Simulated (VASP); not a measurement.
Computed with PBE GGA, VASP's PBE PAW potentials (set 64) (plane waves; VASP).

VASP input:

**POSCAR**
```
Mg2Si
1
    0.0000000000     3.1750000000     3.1750000000
    3.1750000000     0.0000000000     3.1750000000
    3.1750000000     3.1750000000     0.0000000000
Mg Si
2 1
Direct
  0.2500000000   0.2500000000   0.2500000000
  0.7500000000   0.7500000000   0.7500000000
  0.0000000000   0.0000000000   0.0000000000
```

KPOINTS:
```
Automatic mesh
0
Gamma
7 7 7
0 0 0
```

INCAR:
```
# general
SYSTEM = Mg2Si
PREC   = Accurate
ENCUT  = 400
LREAL  = .False.
LASPH  = .True.

# electronic loop
EDIFF  = 1E-6
NELM   = 100
ALGO   = Normal

# smearing
ISMEAR = 0
SIGMA  = 0.05

# functional
GGA    = PE

# ions
IBRION = 2
NSW    = 60
ISIF   = 3
EDIFFG = -0.01

# output
LWAVE  = .False.
LCHARG = .False.
```

POTCAR, in this order: Mg Si (PBE.64 set). Program: vasp_std.

Output

**OUTCAR**
```
 ion  position               nearest neighbor table
   1  0.250  0.250  0.250-   3 2.75   3 2.75   3 2.75   3 2.75   2 3.17   2 3.17   2 3.17   2 3.17
                             2 3.17   2 3.17
   2  0.750  0.750  0.750-   3 2.75   3 2.75   3 2.75   3 2.75   1 3.17   1 3.17   1 3.17   1 3.17
                             1 3.17   1 3.17
   3  0.000  0.000  0.000-   2 2.75   2 2.75   2 2.75   1 2.75   1 2.75   1 2.75   2 2.75   1 2.75
  LATTYP: Found a face centered cubic cell.
 ALAT       =     6.3500000000
 Subroutine PRICEL returns:
 Original cell was already a primitive cell.
 Subroutine GETGRP returns: Found 48 space group operations
The static configuration has the point symmetry O_h .
The dynamic configuration has the point symmetry O_h .
 Subroutine INISYM returns: Found 48 space group operations
 Subroutine IBZKPT returns following result:
 Found     20 irreducible k-points:

 Following reciprocal coordinates:
            Coordinates               Weight
  0.000000  0.000000  0.000000      1.000000
  0.142857  0.000000  0.000000      8.000000
  0.285714  0.000000  0.000000      8.000000
  0.428571  0.000000  0.000000      8.000000
  0.142857  0.142857  0.000000      6.000000
  0.285714  0.142857  0.000000     24.000000
  0.428571  0.142857  0.000000     24.000000
 -0.428571  0.142857  0.000000     24.000000
 -0.285714  0.142857  0.000000     24.000000
 -0.142857  0.142857  0.000000     12.000000
  0.285714  0.285714  0.000000      6.000000
  0.428571  0.285714  0.000000     24.000000
 -0.428571  0.285714  0.000000     24.000000
 -0.285714  0.285714  0.000000     12.000000
  0.428571  0.428571  0.000000      6.000000
 -0.428571  0.428571  0.000000     12.000000
  0.428571  0.285714  0.142857     24.000000
 -0.428571  0.285714  0.142857     48.000000
 -0.428571  0.428571  0.142857     24.000000
 -0.285714  0.428571  0.142857     24.000000
   k-points           NKPTS =     20   k-points in BZ     NKDIM =     20   number of bands    NBANDS=      8
   number of dos      NEDOS =    301   number of ions     NIONS =      3
   total plane-waves  NPLWV =  27000
   dimension x,y,z NGX =    30 NGY =   30 NGZ =   30
   dimension x,y,z NGXF=    60 NGYF=   60 NGZF=   60
   ions per type =               2   1
   PREC   = accura    normal or accurate (medium, high low for compatibility)
   ISTART =      0    job   : 0-new  1-cont  2-samecut
   ICHARG =      2    charge: 1-file 2-atom 10-const
   ISPIN  =      1    spin polarized calculation?
   LNONCOLLINEAR =      F non collinear calculations
   LSORBIT =      F    spin-orbit coupling
   INIWAV =      1    electr: 0-lowe 1-rand  2-diag
   ENCUT  =  400.0 eV  29.40 Ry    5.42 a.u.   7.32  7.32  7.32*2*pi/ulx,y,z
   NELM   =    100;   NELMIN=  2; NELMDL= -5     # of ELM steps
   EDIFF  = 0.1E-05   stopping-criterion for ELM
   LREAL  =      F    real-space projection
   NLSPLINE    = F    spline interpolate recip. space projectors
   LMAXMIX     =    2 max onsite mixed and CHGCAR
   VOSKOWN=      0    Vosko Wilk Nusair interpolation
   EDIFFG = -.1E-01   stopping-criterion for IOM
   NSW    =     60    number of steps for IOM
   NBLOCK =      1;   KBLOCK =     60    inner block; outer block
   IBRION =      2    ionic relax: 0-MD 1-quasi-New 2-CG
   NFREE  =      1    steps in history (QN), initial steepest desc. (CG)
   ISIF   =      3    stress and relaxation
   ISYM   =      2    0-nonsym 1-usesym 2-fastsym
   TEIN   =    0.0    initial temperature
   TEBEG  =    0.0;   TEEND  =   0.0 temperature during run
   SMASS  =  -3.00    Nose mass-parameter (am)
   PSTRESS=    0.0 pullay stress
   NELECT =       8.0000    total number of electrons
   EFERMI =   0.00;   METHOD = LEGACY
   ISMEAR =     0;   SIGMA  =   0.05  broadening in eV -4-tet -1-fermi 0-gaus
   IALGO  =     38    algorithm
   LDIAG  =      T    sub-space diagonalisation (order eigenvalues)
...
```

**OSZICAR**
```
       N       E                     dE             d eps       ncg     rms          rms(c)
DAV:   1     0.368102376377E+01    0.36810E+01   -0.24522E+03   320   0.583E+02
DAV:   2    -0.922838122581E+01   -0.12909E+02   -0.11891E+02   488   0.598E+01
DAV:   3    -0.946520778200E+01   -0.23683E+00   -0.23683E+00   416   0.956E+00
DAV:   4    -0.946602260726E+01   -0.81483E-03   -0.81483E-03   512   0.677E-01
DAV:   5    -0.946602405554E+01   -0.14483E-05   -0.14483E-05   400   0.222E-02    0.350E+00
DAV:   6    -0.897691986531E+01    0.48910E+00   -0.12300E+00   336   0.461E+00    0.197E+00
DAV:   7    -0.890860293608E+01    0.68317E-01   -0.39618E-01   400   0.282E+00    0.917E-01
DAV:   8    -0.890845924989E+01    0.14369E-03   -0.10765E-02   368   0.764E-01    0.228E-01
DAV:   9    -0.890845793102E+01    0.13189E-05   -0.12299E-04   496   0.826E-02    0.154E-01
DAV:  10    -0.890853863569E+01   -0.80705E-04   -0.16826E-04   344   0.774E-02    0.568E-02
DAV:  11    -0.890853463467E+01    0.40010E-05   -0.55324E-06   392   0.129E-02    0.329E-02
DAV:  12    -0.890853308863E+01    0.15460E-05   -0.12258E-05   336   0.164E-02    0.459E-03
DAV:  13    -0.890853317478E+01   -0.86150E-07   -0.45036E-07   240   0.418E-03
   1 F= -.89085332E+01 E0= -.89085332E+01  d E =-.890853E+01
       N       E                     dE             d eps       ncg     rms          rms(c)
DAV:   1    -0.890890680678E+01   -0.37372E-03   -0.40944E-03   400   0.355E-01    0.536E-02
DAV:   2    -0.890878140357E+01    0.12540E-03   -0.34498E-04   368   0.883E-02    0.274E-02
DAV:   3    -0.890875720893E+01    0.24195E-04   -0.10839E-04   384   0.463E-02    0.603E-03
DAV:   4    -0.890875494917E+01    0.22598E-05   -0.25078E-06   344   0.117E-02    0.408E-03
DAV:   5    -0.890875341781E+01    0.15314E-05   -0.17875E-07   192   0.375E-03    0.127E-03
DAV:   6    -0.890875347523E+01   -0.57419E-07   -0.14402E-08   208   0.101E-03
   2 F= -.89087535E+01 E0= -.89087535E+01  d E =-.220300E-03
```

**OUTCAR**
```
------------------------ aborting loop because EDIFF is reached ----------------------------------------
  FORCE on cell =-STRESS in cart. coord.  units (eV):
  Direction    XX          YY          ZZ          XY          YZ          ZX
  --------------------------------------------------------------------------------------
  Total       -0.0075448     -0.0075448     -0.0075448     -0.0000000      0.0000000     -0.0000000
  in kB       -0.1879236     -0.1879236     -0.1879236     -0.0000000      0.0000000     -0.0000000
  external PRESSURE =      -0.1879236 kB  Pullay stress =       0.0000000 kB
  volume of cell :       64.32
      direct lattice vectors                 reciprocal lattice vectors
     0.000000000  3.180154445  3.180154445    -0.157225068  0.157225068  0.157225068
     3.180154445  0.000000000  3.180154445     0.157225068 -0.157225068  0.157225068
     3.180154445  3.180154445  0.000000000     0.157225068  0.157225068 -0.157225068
  FREE ENERGIE OF THE ION-ELECTRON SYSTEM (eV)
  ---------------------------------------------------
  free  energy   TOTEN  =        -8.9087534752 eV

  energy  without entropy=       -8.9087534692  energy(sigma->0) =       -8.90875347

 reached required accuracy - stopping structural energy minimisation
```
(Selected blocks of OUTCAR.)

CONTCAR:
```
Mg2Si
   1.00000000000000
     0.0000000000000000    3.1801544452712278    3.1801544452712278
     3.1801544452712278    0.0000000000000000    3.1801544452712278
     3.1801544452712278    3.1801544452712278    0.0000000000000000
  Mg              Si
     2     1
Direct
     0.2500000000000000    0.2500000000000000    0.2500000000000000
     0.7500000000000000    0.7500000000000000    0.7500000000000000
     1.0000000000000000    0.0000000000000000    0.0000000000000000
```

The compound is Mg2Si in the antifluorite structure. This run relaxes it. Symmetry was kept, so distortions that lower it aren't found.
